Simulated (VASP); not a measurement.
OSZICAR of a VASP run on NaF (rock salt):

File OSZICAR:
```
       N       E                     dE             d eps       ncg     rms          rms(c)
DAV:   1     0.120432515044E+03    0.12043E+03   -0.90021E+03  1052   0.185E+03
DAV:   2    -0.248010370190E+01   -0.12291E+03   -0.11498E+03  1121   0.403E+02
DAV:   3    -0.936777252769E+01   -0.68877E+01   -0.68679E+01  1172   0.954E+01
DAV:   4    -0.943959712568E+01   -0.71825E-01   -0.71813E-01  1148   0.100E+01
DAV:   5    -0.944028430056E+01   -0.68717E-03   -0.68717E-03  1178   0.102E+00    0.495E+00
DAV:   6    -0.869087400380E+01    0.74941E+00   -0.29901E+00  1311   0.202E+01    0.172E+00
DAV:   7    -0.867704816478E+01    0.13826E-01   -0.27608E-02  1067   0.267E+00    0.101E+00
DAV:   8    -0.867461533285E+01    0.24328E-02   -0.20409E-02  1067   0.365E+00    0.113E-01
DAV:   9    -0.867511781580E+01   -0.50248E-03   -0.35010E-03  1219   0.689E-01    0.800E-02
DAV:  10    -0.867502474351E+01    0.93072E-04   -0.40963E-04  1088   0.314E-01    0.146E-02
DAV:  11    -0.867502454045E+01    0.20306E-06   -0.29896E-05  1187   0.877E-02    0.518E-03
DAV:  12    -0.867502448426E+01    0.56194E-07   -0.16584E-06  1009   0.172E-02
   1 F= -.73349220E+01 E0= -.73349220E+01  d E =-.733492E+01
```

**Question.** Which electronic solver shows in the log?

**Answer.** It is blocked Davidson (ALGO = Normal, or the opening steps of other solvers). The INCAR had ALGO = Normal.

**Question.** Can the final energy be trusted as converged?

**Answer.** The calculation finished and met its thresholds. It stopped with EDIFF = 1E-6, NELM = 100, NSW = 40 and EDIFFG = -0.02 after 1 ionic step (PBEsol GGA, plane waves, VASP's PBE PAW potentials (set 64)).

The compound is NaF in the rock salt structure. This run relaxes it under an external pressure of 10 GPa (PSTRESS = 100), so the F on the last line is an enthalpy, with the pressure–volume term included. The energy itself is the -8.675 eV of the last DAV line.
